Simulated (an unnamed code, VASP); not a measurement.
# Cross-check of Cu3W10 (Cu(111) on W(110), film 0.0 A thick) between VASP and the unnamed code, part 3 of 3

Wanted: the spread between two codes on one cell, functional and k mesh. The cell is taken from a series of runs on this material, whose earlier steps may have relaxed, scaled, displaced or heated it; both programs get it as it stands.

VASP 6.6.1 and the unnamed code.

So far. Step 4 (Differences): The forces differ by 70 meV/Å r.m.s., which is 17.8 % of the r.m.s. force of 0.392 eV/Å (both taken over all components). Where the cell holds vacuum, a pressure given here is an average over it and none of the material.

### Step 5. VASP: single point, PBE, pair 2

Level of this step: PBE; plane waves and PAW (W, Cu) (VASP).

A single point takes one fixed geometry, so differences don't come from the geometry; what else differs is listed under the comparison.

INCAR

```
SYSTEM = Cu3W10
PREC = Accurate
ENCUT = 520
EDIFF = 1E-06
NELM = 120
ISMEAR = -1
SIGMA = 0.1
LREAL = .FALSE.
ALGO = Normal
GGA = PE
NBANDS = 112
LASPH = .TRUE.
LORBIT = 11
LWAVE = .FALSE.
LCHARG = .FALSE.
ISIF = 2
GGA_COMPAT = .FALSE.
KPAR = 4
```

POSCAR

```
Cu3W10
1.0
    5.2817200000      0.0000000000      0.0000000000
   -1.4404700000      6.7904400000      0.0000000000
    0.0000000000      0.0000000000     22.9564100000
W Cu
20 6
Direct
    0.8056600000      0.5982000000      0.3044700000
    0.4966300000      0.5025500000      0.4010300000
    0.7967600000      0.5988700000      0.4997900000
    0.4971200000      0.5029900000      0.5965900000
    0.5984700000      0.1988700000      0.3059100000
    0.2957000000      0.0994900000      0.4022700000
    0.5952600000      0.1991100000      0.5005800000
    0.2972000000      0.0992700000      0.6027600000
    0.4028600000      0.7979900000      0.3048200000
    0.0962400000      0.6992100000      0.4034900000
    0.3974800000      0.8006400000      0.5010000000
    0.0954000000      0.6951700000      0.5968600000
    0.1959600000      0.4006900000      0.3063700000
    0.9026600000      0.2994300000      0.4022600000
    0.1981000000      0.3984800000      0.5007000000
    0.8923200000      0.2994000000      0.5954300000
    0.0009500000      0.0018200000      0.3051900000
    0.6977500000      0.8966300000      0.4027300000
    0.9996400000      0.0001700000      0.5010700000
    0.7019900000      0.9001700000      0.5955500000
    0.4273600000      0.7783400000      0.6689200000
    0.3000500000      0.1037500000      0.6960900000
    0.6687200000      0.4296100000      0.6788800000
    0.9335100000      0.7827700000      0.6791000000
    0.7963600000      0.1032900000      0.6770100000
    0.1692100000      0.4238000000      0.6689200000
```

KPOINTS

```
Automatic mesh
0
Gamma
4 3 1
0 0 0
```

The projector-augmented-wave data sets are W and Cu (PBE family, release 64).

The run is started by

```bash
$ mpirun -np 4 vasp_std
```

Numbers of over 12 decimals in the logs are rounded to 6 here.

Log:

```text
[banner, memory and clock lines left out]
running    4 mpi-ranks, on    1 nodes
[...]
[... a notice as in an earlier step ...]

 LDA part: xc-table for (Slater+PW92), standard interpolation
 POSCAR, INCAR and KPOINTS ok, starting setup
[...]
entering main loop
       N       E                     dE             d eps       ncg     rms          rms(c)
DAV:   1     0.153920356742E+04    0.15392E+04   -0.72171E+04  1568   0.155E+03
DAV:   2     0.493254120481E+02   -0.14899E+04   -0.13765E+04  1672   0.391E+02
DAV:   3    -0.247536369540E+03   -0.29686E+03   -0.27619E+03  2384   0.188E+02
DAV:   4    -0.288567316509E+03   -0.41031E+02   -0.38938E+02  2664   0.768E+01
[...]
DAV:  36    -0.265785218084E+03   -0.26611E-05   -0.98346E-07  1000   0.705E-03    0.243E-03
DAV:  37    -0.265785219468E+03   -0.13840E-05   -0.64167E-07  1000   0.500E-03    0.185E-03
DAV:  38    -0.265785220312E+03   -0.84334E-06   -0.33842E-07  1008   0.425E-03
   1 F= -.26578522E+03 E0= -.26554543E+03  d E =-.479591E+00
```

OUTCAR, selected parts (step 5):

```text
  Total       -9.2009393     -8.0067084     34.4152053     -2.0416481     -0.0412324      0.5770114
  in kB      -17.9046356    -15.5807132     66.9705220     -3.9729601     -0.0802365      1.1228396
  external PRESSURE =      11.1617244 kB  Pullay stress =       0.0000000 kB

 POSITION                                       TOTAL-FORCE (eV/Angst)
 -----------------------------------------------------------------------------------
      3.39358      4.06204      6.98954        -0.385163      0.193846      0.882500
      1.89915      3.41254      9.20621         0.332994     -0.291619      0.027131
      3.34561      4.06659     11.47338        -0.003005     -0.007994     -0.310581
      1.90111      3.41552     13.69556        -0.302994      0.630685     -4.532552
      2.87448      1.35041      7.02260         0.069898     -0.030501      0.595458
      1.41849      0.67558      9.23468         0.353054     -0.063669     -0.398554
      2.85718      1.35204     11.49152         0.014682      0.027037     -0.304895
      1.42673      0.67409     13.83721        -0.045604     -0.050058     -4.164860
      0.97831      5.41870      6.99757        -0.113286      0.181596      0.732299
     -0.49888      4.74794      9.26268         0.089541      0.016928     -0.898210
      0.94608      5.43670     11.50116        -0.012462      0.044574     -0.263786
     -0.49750      4.72051     13.70176         0.249017     -0.706263     -4.385861
      0.45782      2.72086      7.03316         0.278813     -0.027923      0.235243
      4.33628      2.03326      9.23445        -0.592756     -0.082209     -0.387104
[...]
-----------------------------------------------------------------------------------
    total drift:                               -0.000365      0.000970     -0.004508

  FREE ENERGIE OF THE ION-ELECTRON SYSTEM (eV)
  ---------------------------------------------------
  free  energy   TOTEN  =      -265.7852203116 eV

  energy  without entropy=     -265.3056297690  energy(sigma->0) =     -265.54542504

[... 2 parts as in an earlier step ...]

[... 1 further part left out ...]
[key lines of the parts left out:]
E-fermi :   1.3541
```

### Step 6. The unnamed code: single point, PBE, pair 2

The same cell, functional, mesh and smearing now go to the unnamed code, which takes its cutoff from its data sets.

The cell is taken from a series of runs on this material, whose earlier steps may have relaxed, scaled, displaced or heated it; both programs get it as it stands.

input.yaml

```yaml
crystal:
  lattice:
    - [5.28172, 0.0, 0.0]
    - [-1.44047, 6.79044, 0.0]
    - [0.0, 0.0, 22.95641]
  atoms:
    - { symbol: W, position: [0.80566, 0.5982, 0.30447] }
    - { symbol: W, position: [0.49663, 0.50255, 0.40103] }
    - { symbol: W, position: [0.79676, 0.59887, 0.49979] }
    - { symbol: W, position: [0.49712, 0.50299, 0.59659] }
    - { symbol: W, position: [0.59847, 0.19887, 0.30591] }
    - { symbol: W, position: [0.2957, 0.09949, 0.40227] }
    - { symbol: W, position: [0.59526, 0.19911, 0.50058] }
    - { symbol: W, position: [0.2972, 0.09927, 0.60276] }
    - { symbol: W, position: [0.40286, 0.79799, 0.30482] }
    - { symbol: W, position: [0.09624, 0.69921, 0.40349] }
    - { symbol: W, position: [0.39748, 0.80064, 0.501] }
    - { symbol: W, position: [0.0954, 0.69517, 0.59686] }
    - { symbol: W, position: [0.19596, 0.40069, 0.30637] }
    - { symbol: W, position: [0.90266, 0.29943, 0.40226] }
    - { symbol: W, position: [0.1981, 0.39848, 0.5007] }
    - { symbol: W, position: [0.89232, 0.2994, 0.59543] }
    - { symbol: W, position: [0.00095, 0.00182, 0.30519] }
    - { symbol: W, position: [0.69775, 0.89663, 0.40273] }
    - { symbol: W, position: [0.99964, 0.00017, 0.50107] }
    - { symbol: W, position: [0.70199, 0.90017, 0.59555] }
    - { symbol: Cu, position: [0.42736, 0.77834, 0.66892] }
    - { symbol: Cu, position: [0.30005, 0.10375, 0.69609] }
    - { symbol: Cu, position: [0.66872, 0.42961, 0.67888] }
    - { symbol: Cu, position: [0.93351, 0.78277, 0.6791] }
    - { symbol: Cu, position: [0.79636, 0.10329, 0.67701] }
    - { symbol: Cu, position: [0.16921, 0.4238, 0.66892] }
kpoints:
  mp_grid: { grid: [4, 3, 1] }
hamiltonian:
  xc: pbe
scf:
  occupations: { method: fermi_dirac, width: 0.1 }
output:
  forces: true
  eigenvalues: true
```

The run is started by

```bash
$ dft run input.yaml --threads 4 --pin off --max-ram 8192MiB --backend cpu --events-out ev --progress --plain --runs-dir out
```

Log:

```text
[...]
Crystal: 26 atoms, lattice volume = 823.336 Å³
Basis set: ecut = 420 eV, 16059 PW (Γ), exchange–correlation on 72×96×320 points (8 copies of the dense FFT grid, shifted against one another)
Bands: 237, of which v1, the nominal top of the filled ones, is band 197 counted from 1 (196 counted from 0)
Symmetry: 1 space group operations
[...]
k-points: 7 of 12 (time reversal used)
[...]
atom   1  W     -0.40488186     0.21383992     0.70346709
  atom   2  W      0.35431681    -0.31766150     0.08818463
  atom   3  W     -0.01162871    -0.01017150    -0.31423757
[...]
k-point 1: bands = [... 193 lower, 7.2880, 7.3603, 7.4378, 7.5965, 7.6556, 7.8678, 8.0318, 8.0536, ... 36 higher]
  k-point 2: bands = [... 193 lower, 7.3301, 7.4521, 7.7164, 7.8514, 7.8723, 8.0381, 8.1551, 8.2657, ... 36 higher]
  k-point 6: bands = [... 193 lower, 7.5609, 7.6848, 7.9753, 8.1071, 8.2851, 8.4427, 8.5521, 8.6546, ... 36 higher]
[key lines of the parts left out:]
SCF converged after 11 iterations
Free energy (F): -247430.550912 eV
Fermi energy:    7.846783 eV
```

Elapsed: 54 s, on 4 threads of Arm Neoverse V2, shared host; peak memory 3.8 GiB.

### Step 7. Differences

What differs besides the data sets and the points named for the pairs above, as far as they apply: the data sets hold 394 valence electrons in the unnamed code (on its default PAW (the set named soft_2) files) and 186 in VASP. Total energies have different zeros and are not compared.

Forces on 9 of the 26 atoms, those with the largest forces and the largest differences (eV/Å; atoms numbered as in POSCAR):

```
atom         unnamed x, y, z            VASP x, y, z
  W4   -0.337, 0.658, -4.510   -0.303, 0.631, -4.533
  W8  -0.046, -0.053, -4.264  -0.046, -0.050, -4.165
 W12   0.281, -0.729, -4.353   0.249, -0.706, -4.386
 W13    0.307, -0.045, 0.030    0.279, -0.028, 0.235
 W16   -0.546, 0.138, -4.461   -0.527, 0.144, -4.531
 W17   -0.004, -0.291, 0.574   -0.003, -0.271, 0.760
 W20   0.655, -0.041, -4.434   0.632, -0.050, -4.508
Cu22     0.030, 0.061, 4.519     0.029, 0.059, 4.307
Cu23    1.101, -0.315, 3.953    1.051, -0.286, 3.835
```

The forces differ by 64 meV/Å r.m.s., which is 4.0 % of the r.m.s. force of 1.578 eV/Å (both taken over all components). Where the cell holds vacuum, a pressure given here is an average over it and none of the material.

### Step 8. What came out

* r.m.s. force difference (single point, PBE, pair 1): 18 % of the r.m.s. force
* r.m.s. force difference (single point, PBE, pair 2): 4.0 % of the r.m.s. force

**Reading.** The r.m.s. force difference is 18 % of the r.m.s. force (single point, PBE, pair 1), beyond the 3 % picked in this series as the mark of a large difference. The data sets hold unlike numbers of valence electrons (394 in the unnamed code and 186 in VASP), so part of the differences may come from the potentials. What causes the difference of the single point, PBE, pair 1 pair stays open here. What causes the difference of the single point, PBE, pair 2 pair stays open here. How closely two codes agree says nothing of how well the functional describes the real material.

[Lines on the potential files, build, host, timing and source positions are cut from VASP's logs without a mark.]

[Logs are printed without paths, hosts, clocks, repeated set-up lines and the standing remarks that a program may print on its own settings, such as how far it seeks lower states.]

[Hosts, paths, dates, database ids (printed as entryN), source tags and the programs' standing remarks are cut or masked in the printed files.]

[VASP runs that did not converge can be left out without a line of their own.]
